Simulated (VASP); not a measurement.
```xyz
12
Lattice="6.9919 0.0000 0.0000 0.0000 4.1809 0.0000 0.0000 0.0000 7.9821" Properties=species:S:1:pos:R:3 pbc="T T T"
Mg     0.2257     1.0452     6.6630
Mg     6.7662     3.1357     1.3191
Mg     3.2702     3.1357     2.6720
Mg     3.7217     1.0452     5.3102
Mg     0.9771     1.0452     3.5062
Mg     6.0148     3.1357     4.4759
Mg     2.5189     3.1357     7.4972
Mg     4.4731     1.0452     0.4849
Si     1.7703     1.0452     0.9976
Si     5.2216     3.1357     6.9846
Si     1.7257     3.1357     4.9886
Si     5.2663     1.0452     2.9935
```

Method: r2SCAN meta-GGA, VASP's PBE PAW potentials (set 64) (plane waves; VASP). Run with 400 eV cut-off, 5×8×5 Γ-centred mesh, tetrahedra with Blöchl corrections, potentials Mg Si.

The cores are frozen, which limits the accuracy of field gradients.

Task: Give the principal components of the electric field gradient (V/Å²) and the asymmetry η at each nucleus.

Result: 
| atom | Vxx | Vyy | Vzz | η |
|---|---|---|---|---|
| Mg1 | 2.6 | 0.7 | -3.3 | 0.60 |
| Mg2 | 2.6 | 0.7 | -3.3 | 0.60 |
| Mg3 | 2.6 | 0.7 | -3.3 | 0.60 |
| Mg4 | 2.6 | 0.7 | -3.3 | 0.60 |
| Mg5 | 3.7 | 0.4 | -4.0 | 0.82 |
| Mg6 | 3.7 | 0.4 | -4.0 | 0.82 |
| Mg7 | 3.7 | 0.4 | -4.0 | 0.82 |
| Mg8 | 3.7 | 0.4 | -4.0 | 0.82 |
| Si9 | -6.7 | -3.4 | 10.1 | 0.33 |
| Si10 | -6.7 | -3.4 | 10.1 | 0.33 |
| Si11 | -6.7 | -3.4 | 10.1 | 0.33 |
| Si12 | -6.7 | -3.4 | 10.1 | 0.33 |

The structure comes from a computed database's Mg2Si entry (Pnma); how it stands against other phases isn't given here. It was relaxed first.
